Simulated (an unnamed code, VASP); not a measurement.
# KLaPt2: VASP beside the unnamed code

Contents of INCAR:

```
  ALGO = Normal
  EDIFF = 1E-6
  ENCUT = 520
  GGA = PE
  ISIF = 2
  ISMEAR = -5
  LASPH = True
  LCHARG = False
  LREAL = False
  LWAVE = False
  NBANDS = 28
  NELM = 80
  PREC = Accurate
  SIGMA = 0.1
```

KPOINTS

```
k-points
0
Gamma
  5 5 5
```

The input POSCAR:

```
KLaPt2
1.0
    3.8840870000      0.0000000000      0.0000000000
   -1.9420430000      3.3637240000      0.0000000000
   -1.9420430000      1.1212410000      6.5469640000
K La Pt
1 1 2
Direct
    0.0000000000      0.0000000000      0.0000000000
    0.5000000000      0.5000000000      0.5000000000
    0.2400000000      0.7600000000      0.7200000000
    0.7600000000      0.2400000000      0.2800000000
```

Input for the unnamed code:

```yaml
crystal:
  lattice:
    - [3.884087, 0.0, 0.0]
    - [-1.942043, 3.363724, 0.0]
    - [-1.942043, 1.121241, 6.546964]
  atoms:
    - { symbol: K, position: [0.0, 0.0, 0.0] }
    - { symbol: La, position: [0.5, 0.5, 0.5] }
    - { symbol: Pt, position: [0.24, 0.76, 0.72] }
    - { symbol: Pt, position: [0.76, 0.24, 0.28] }
  symmetry: { tolerance: 0.0003 }
kpoints:
  mp_grid: { grid: [5, 5, 5], shift: [0, 0, 0] }
magnetization:
  spin_polarized: false
scf:
  occupations: { method: tetrahedron }
hamiltonian:
  pseudopotentials: { kind: paw }
  xc: pbe
basis:
  ecutwfc: 420
output:
  forces: true
  stress: true
  eigenvalues: true
```

The cell was built by a generator and needn't be a form met in nature.

Alike in both runs: task single point; functional PBE; k mesh 5 × 5 × 5; occupations tetrahedron; no spin polarisation.

|  | VASP | unnamed code |
| --- | --- | --- |
| version | VASP 6.6.1 | unnamed code |
| potentials or method | VASP PAW PBE potentials, release 64 (K_sv, La, Pt) | PAW plane waves |
| plane-wave cutoff (eV) | 520 | 420 |
| valence electrons in the cell | 40 | 56 |

|  | VASP | unnamed code | unnamed code less VASP |
| --- | --- | --- | --- |
| gap on the k mesh at the Fermi level (eV) | 0.38 | 0.38 | +0.004 |
| rms of the force components (eV/Å) | 0.602 | 0.603 | +0.0014 |

Atom by atom the forces differ by 0.001 eV/Å (rms over components). With one functional, cell and mesh, what is left measures potentials, basis and numerics. The two sets of potentials don't hold the same shells in valence. The unnamed code warned: «band_table_not_solved_further».

Caveats: spin-orbit coupling is left out, which moves the levels of the heavy elements; an odd mesh through Γ misses points on the zone boundary, where band edges often lie; forces of over 1 eV/Å show positions far from the minimum, so gaps and moduli don't describe the material at rest. Expect the measured gap to be larger: semilocal functionals such as PBE lack the derivative discontinuity.
